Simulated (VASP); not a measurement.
Level of theory: PBE GGA, VASP's PBE PAW potentials (set 64) (plane waves; VASP).

Input for VASP

**POSCAR**
```
Cu3Au
1.0
  3.8071090000   0.0000000000   0.0000000000
  0.0000000000   3.8071090000   0.0000000000
  0.0000000000   0.0000000000   3.8071090000
Cu Au
3 1
direct
  0.0000000000   0.5000000000   0.5000000000
  0.5000000000   0.0000000000   0.5000000000
  0.5000000000   0.5000000000   0.0000000000
  0.0000000000   0.0000000000   0.0000000000
```

File KPOINTS:
```
Automatic mesh
0
Gamma
9 9 9
0 0 0
```

### INCAR
```
ALGO=Normal
EDIFF=1E-6
ENCUT=300
GGA=PE
ISIF=2
ISMEAR=0
LASPH=.True.
LCHARG=.False.
LMAXMIX=6
LREAL=.False.
LWAVE=.False.
NELM=100
PREC=Accurate
SIGMA=0.272
SYSTEM=Cu3Au
```

POTCAR, in this order: Cu Au (PBE.64 set). Program: vasp_std.

The resulting files:

### OSZICAR
```
       N       E                     dE             d eps       ncg     rms          rms(c)
DAV:   1     0.297476753170E+03    0.29748E+03   -0.14483E+04  1884   0.175E+03
DAV:   2     0.869916818101E+01   -0.28878E+03   -0.28032E+03  1834   0.370E+02
DAV:   3    -0.165125519713E+02   -0.25212E+02   -0.24176E+02  2336   0.142E+02
DAV:   4    -0.172047770618E+02   -0.69223E+00   -0.68876E+00  2424   0.255E+01
DAV:   5    -0.172131732474E+02   -0.83962E-02   -0.83930E-02  2500   0.237E+00    0.149E+01
DAV:   6    -0.159053916782E+02    0.13078E+01   -0.28149E+01  2060   0.112E+02    0.771E+00
DAV:   7    -0.146358247649E+02    0.12696E+01   -0.73619E+00  2218   0.840E+01    0.448E+00
DAV:   8    -0.146454700239E+02   -0.96453E-02   -0.50667E-01  2262   0.709E+00    0.309E+00
DAV:   9    -0.146542851613E+02   -0.88151E-02   -0.34985E-01  2812   0.133E+01    0.205E+00
DAV:  10    -0.146184676111E+02    0.35818E-01   -0.17513E-01  2882   0.108E+01    0.170E-01
DAV:  11    -0.146195748193E+02   -0.11072E-02   -0.16520E-02  2476   0.143E+00    0.237E-01
DAV:  12    -0.146193910597E+02    0.18376E-03   -0.43808E-04  2724   0.258E-01    0.872E-02
DAV:  13    -0.146193482129E+02    0.42847E-04   -0.24042E-04  2612   0.151E-01    0.162E-02
DAV:  14    -0.146193485174E+02   -0.30458E-06   -0.16623E-05  2160   0.424E-02    0.941E-03
DAV:  15    -0.146193485783E+02   -0.60822E-07   -0.35036E-07  1018   0.687E-03
   1 F= -.14619349E+02 E0= -.14601359E+02  d E =-.359796E-01
```

OUTCAR:
```
------------------------ aborting loop because EDIFF is reached ----------------------------------------
  FORCE on cell =-STRESS in cart. coord.  units (eV):
  Direction    XX          YY          ZZ          XY          YZ          ZX
  --------------------------------------------------------------------------------------
  Total       -1.5098133     -1.5098133     -1.5098133      0.0000000      0.0000000      0.0000000
  in kB      -43.8377143    -43.8377143    -43.8377143      0.0000000      0.0000000      0.0000000
  external PRESSURE =     -43.8377143 kB  Pullay stress =       0.0000000 kB
  volume of cell :       55.18
      direct lattice vectors                 reciprocal lattice vectors
     3.807109000  0.000000000  0.000000000     0.262666501  0.000000000  0.000000000
     0.000000000  3.807109000  0.000000000     0.000000000  0.262666501  0.000000000
     0.000000000  0.000000000  3.807109000     0.000000000  0.000000000  0.262666501
  FREE ENERGIE OF THE ION-ELECTRON SYSTEM (eV)
  ---------------------------------------------------
  free  energy   TOTEN  =       -14.6193485783 eV

  energy  without entropy=      -14.5833689378  energy(sigma->0) =      -14.60135876
```
(Selected blocks of OUTCAR.)

OUTCAR:
```
 val. band max:        7.4674022661   @ k =   0.3333   0.3333   0.1111

 cond. band min:       7.6723653768   @ k =   0.3333   0.3333   0.0000


 Fermi energy:         7.6382632378

 k-point     1 :       0.0000    0.0000    0.0000
  band No.  band energies     occupation
      1      -1.6034      2.00000
      2       1.5943      2.00000
      3       1.5943      2.00000
      4       2.3641      2.00000
      5       2.3641      2.00000
      6       2.3641      2.00000
      7       3.3484      2.00000
      8       4.6786      2.00000
      9       4.6786      2.00000
     10       4.6786      2.00000
     11       5.4674      2.00000
     12       5.4674      2.00000
     13       6.0270      2.00000
     14       6.0409      2.00000
     15       6.0409      2.00000
     16       6.1585      2.00000
     17       6.1585      2.00000
     18       6.1585      2.00000
     19       6.2664      2.00000
     20       6.2664      2.00000
     21       6.2664      2.00000
     22       8.9767      0.00000
     23       8.9767      0.00000
     24       8.9767      0.00000
     25      13.3143      0.00000
     26      14.7914      0.00000

 k-point     2 :       0.1111    0.0000    0.0000
  band No.  band energies     occupation
      1      -1.4601      2.00000
      2       1.6455      2.00000
      3       1.6592      2.00000
      4       2.3901      2.00000
      5       2.3942      2.00000
      6       2.3942      2.00000
      7       3.3801      2.00000
      8       4.6420      2.00000
      9       4.7042      2.00000
     10       4.7042      2.00000
     11       5.4197      2.00000
     12       5.4833      2.00000
     13       5.9486      2.00000
     14       5.9486      2.00000
     15       5.9801      2.00000
     16       5.9823      2.00000
     17       6.0174      2.00000
     18       6.1403      2.00000
     19       6.1403      2.00000
     20       6.1565      2.00000
     21       6.2655      2.00000
     22       8.1425      0.00875
...
```

At this cut-off the stress carries a Pulay error, which pulls relaxed volumes low. Unless said otherwise, spin-orbit coupling is left out, though it shifts the bands of the heavy elements here.

The structure comes from a computed database's Cu3Au entry; how it stands against other phases isn't given here. The cell was not relaxed at this level.
